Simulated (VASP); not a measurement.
Method: PBE GGA with D3 dispersion (Becke-Johnson damping), VASP's PBE PAW potentials (set 64) (plane waves; VASP).

VASP input:

KPOINTS_OPT:
```
k-points along high-symmetry lines
15
Line-mode
Reciprocal
  0.000000   0.000000   0.000000 ! GAMMA
  0.500000   0.000000   0.000000 ! M

  0.500000   0.000000   0.000000 ! M
  0.333333   0.333333   0.000000 ! K

  0.333333   0.333333   0.000000 ! K
  0.000000   0.000000   0.000000 ! GAMMA
```

File KPOINTS:
```
Automatic mesh
0
Gamma
12 12 1
0 0 0
```

POSCAR:
```
MoTe2 bilayer
26.8255350
  0.1306204742   0.0000000000   0.0000000000
 -0.0653102371   0.1131206499   0.0000000000
  0.0000000000   0.0000000000   1.0000000007
Te Mo
4 2
Cartesian
 -0.0000000653   0.0754138043   0.4405594341
 -0.0000000653   0.0754138043   0.3050873978
  0.0653103024   0.0377068456   0.6949126029
  0.0653103024   0.0377068456   0.5594405666
  0.0653103024   0.0377068456   0.3728026157
 -0.0000000653   0.0754138043   0.6271973850
```

### INCAR
```
SYSTEM = MoTe2 bilayer
PREC = Accurate
ENCUT = 400
EDIFF = 1E-6
NELM = 100
ALGO = Normal
LREAL = .FALSE.
LASPH = .TRUE.
ISMEAR = 0
SIGMA = 0.05
GGA = PE
IVDW = 12
LMAXMIX = 4
LWAVE = .FALSE.
LCHARG = .FALSE.
LDIPOL = .TRUE.
IDIPOL = 3
DIPOL = 0.5 0.5 0.5
LVHAR = .TRUE.
LORBIT = 11
ISIF = 2
ISYM = 0
EFIELD = 0.05
```

POTCAR, in this order: Te Mo_sv (PBE.64 set). Program: vasp_std.

The resulting files:

**OSZICAR**
```
       N       E                     dE             d eps       ncg     rms          rms(c)
DAV:   1     0.339391406573E+03    0.33939E+03   -0.23667E+04  6004   0.113E+03
DAV:   2    -0.137386641213E+02   -0.35313E+03   -0.34658E+03  5998   0.279E+02
DAV:   3    -0.362438725993E+02   -0.22505E+02   -0.22194E+02  5570   0.623E+01
DAV:   4    -0.372483121456E+02   -0.10044E+01   -0.99966E+00  6767   0.122E+01
DAV:   5    -0.372652005804E+02   -0.16888E-01   -0.16874E-01  6030   0.188E+00    0.219E+01
DAV:   6    -0.364576808467E+02    0.80752E+00   -0.86916E+00  5749   0.149E+01    0.923E+00
DAV:   7    -0.364688252080E+02   -0.11144E-01   -0.95705E+00  5270   0.124E+01    0.668E+00
DAV:   8    -0.359697468676E+02    0.49908E+00   -0.21393E+00  5684   0.667E+00    0.312E+00
DAV:   9    -0.359743336824E+02   -0.45868E-02   -0.40238E-01  6466   0.276E+00    0.137E+00
DAV:  10    -0.359627580454E+02    0.11576E-01   -0.59864E-02  6043   0.121E+00    0.520E-01
DAV:  11    -0.359623934376E+02    0.36461E-03   -0.71051E-03  6781   0.571E-01    0.236E-01
DAV:  12    -0.359621812752E+02    0.21216E-03   -0.38236E-03  6273   0.384E-01    0.201E-01
DAV:  13    -0.359621094799E+02    0.71795E-04   -0.42705E-04  5837   0.137E-01    0.142E-01
DAV:  14    -0.359620700253E+02    0.39455E-04   -0.14743E-04  6104   0.579E-02    0.105E-01
DAV:  15    -0.359620389579E+02    0.31067E-04   -0.20877E-04  5383   0.652E-02    0.368E-02
DAV:  16    -0.359620702436E+02   -0.31286E-04   -0.64811E-05  4859   0.308E-02    0.180E-02
DAV:  17    -0.359620986015E+02   -0.28358E-04   -0.64664E-06  5450   0.121E-02    0.160E-02
DAV:  18    -0.359621628277E+02   -0.64226E-04   -0.13835E-05  4976   0.133E-02    0.107E-02
DAV:  19    -0.359622123843E+02   -0.49557E-04   -0.18898E-05  4437   0.120E-02    0.154E-02
DAV:  20    -0.359622207993E+02   -0.84150E-05   -0.72983E-07  3975   0.419E-03    0.128E-02
DAV:  21    -0.359622367360E+02   -0.15937E-04   -0.93497E-07  3646   0.440E-03    0.580E-03
DAV:  22    -0.359622481244E+02   -0.11388E-04   -0.13980E-06  4130   0.489E-03    0.473E-03
DAV:  23    -0.359622522170E+02   -0.40926E-05   -0.24230E-07  3163   0.235E-03    0.487E-03
DAV:  24    -0.359622600611E+02   -0.78441E-05   -0.64298E-07  3921   0.417E-03    0.217E-03
DAV:  25    -0.359622635318E+02   -0.34708E-05   -0.34705E-07  3218   0.198E-03    0.278E-03
DAV:  26    -0.359622661768E+02   -0.26449E-05   -0.81302E-08  2756   0.976E-04    0.195E-03
DAV:  27    -0.359622715124E+02   -0.53356E-05   -0.22277E-07  3074   0.152E-03    0.178E-03
DAV:  28    -0.359622733206E+02   -0.18082E-05   -0.83127E-08  2651   0.866E-04    0.870E-04
DAV:  29    -0.359622737151E+02   -0.39457E-06   -0.22003E-08  2476   0.475E-04
   1 F= -.38813113E+02 E0= -.38813113E+02  d E =-.831818E-21
       N       E                     dE             ncg
```

OUTCAR:
```
------------------------ aborting loop because EDIFF is reached ----------------------------------------
 Edisp (eV)   -2.85084
  FORCE on cell =-STRESS in cart. coord.  units (eV):
  Direction    XX          YY          ZZ          XY          YZ          ZX
  --------------------------------------------------------------------------------------
  Total      -0.38369    -0.38363    -0.19081     0.00005     0.00000    -0.00000
  in kB      -2.15523    -2.15489    -1.07183     0.00027     0.00002    -0.00000
  external pressure =       -1.79 kB  Pullay stress =        0.00 kB
  volume of cell :      285.23
      direct lattice vectors                 reciprocal lattice vectors
     3.503964101  0.000000000  0.000000000     0.285391052  0.164770599  0.000000000
    -1.751982051  3.034521952  0.000000000     0.000000000  0.329541198  0.000000000
     0.000000000  0.000000000 26.825535018     0.000000000  0.000000000  0.037277914
 POSITION                                       TOTAL-FORCE (eV/Angst)
 -----------------------------------------------------------------------------------
     -0.00000      2.02302     11.81824         0.000024     -0.000014     -0.014306
     -0.00000      2.02302      8.18413         0.000025     -0.000014      0.003156
      1.75198      1.01151     18.64140        -0.000025      0.000014     -0.010843
      1.75198      1.01151     15.00729        -0.000024      0.000014      0.006918
      1.75198      1.01151     10.00063        -0.000049      0.000028     -0.005822
     -0.00000      2.02302     16.82491         0.000049     -0.000028      0.020896
 -----------------------------------------------------------------------------------
    total drift:                               -0.000000      0.000000      0.000014
  FREE ENERGIE OF THE ION-ELECTRON SYSTEM (eV)
  ---------------------------------------------------
  free  energy   TOTEN  =       -38.8131125867 eV

  energy  without entropy=      -38.8131125867  energy(sigma->0) =      -38.81311259

 total charge

# of ion       s       p       d       tot
------------------------------------------
    1        1.387   1.977   0.066   3.430
    2        1.384   1.982   0.062   3.428
    3        1.384   1.983   0.062   3.429
    4        1.387   1.976   0.066   3.429
    5        2.254   6.148   3.987  12.388
    6        2.254   6.148   3.987  12.388
--------------------------------------------------
tot         10.050  20.213   8.229  38.492
```
(Selected blocks of OUTCAR.)

The cell holds a wide vacuum, so values per volume refer to the whole cell. The sign of EFIELD follows VASP, where electrons move along the field's direction.

The cell is a sheet with vacuum, built from a generated structure.
